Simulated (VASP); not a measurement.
MoN2, 3 atoms in the cell. Symmetry: R3m, No. 160, trigonal system. Conventional cell: a = 2.994 Å, b = 2.994 Å, c = 10.978 Å, α = 90.00°, β = 90.00°, γ = 120.00°. Mo (site symmetry 3m) has 6 N at 1.89 to 2.09 Å as nearest neighbours. N (site symmetry 3m) has 1 N at 1.95 Å and 3 Mo at 2.09 Å as nearest neighbours. Around N (site symmetry 3m) lie 3 Mo at 1.89 Å and 1 N at 1.95 Å. The cell was built by a generator and isn't the measured one. The cell isn't the ideal one: a relaxed cell with its volume scaled by 0.91.

```yaml
Program: VASP 6.6.1
Task: relaxation of shape and atoms at fixed volume
Functional: PBE
Dispersion: D3(BJ)
Potentials_or_basis: VASP PAW PBE potentials, release 64 (Mo_sv, N)
Cutoff: 520 eV
k_mesh: 3 × 3 × 3
Occupations: gaussian, width 0.02 eV
Spin: no spin polarisation
Further_INCAR_settings: ALGO = Fast; EDIFF = 1e-07; IBRION = 2; EDIFFG = -0.002; NSW = 80; ISIF = 4
```

Potentials or basis: VASP PAW PBE potentials, release 64 (Mo_sv, N).

Launch:

```console
$ cat potpaw_PBE.64/Mo_sv/POTCAR potpaw_PBE.64/N/POTCAR > POTCAR
$ mpirun -np 1 vasp_std > vasp.out
```

Hardware: 1 thread of AMD EPYC 9R45 96-Core Processor (Zen 5), with other jobs on the host.

Problem. Estimate the wall time of this run.

Solution. It took 32 s on 1 thread of AMD EPYC 9R45 96-Core Processor (Zen 5) (shared host), peak memory 0.14 GiB. Counts: scf iterations 91, k points 6, ion steps 14.
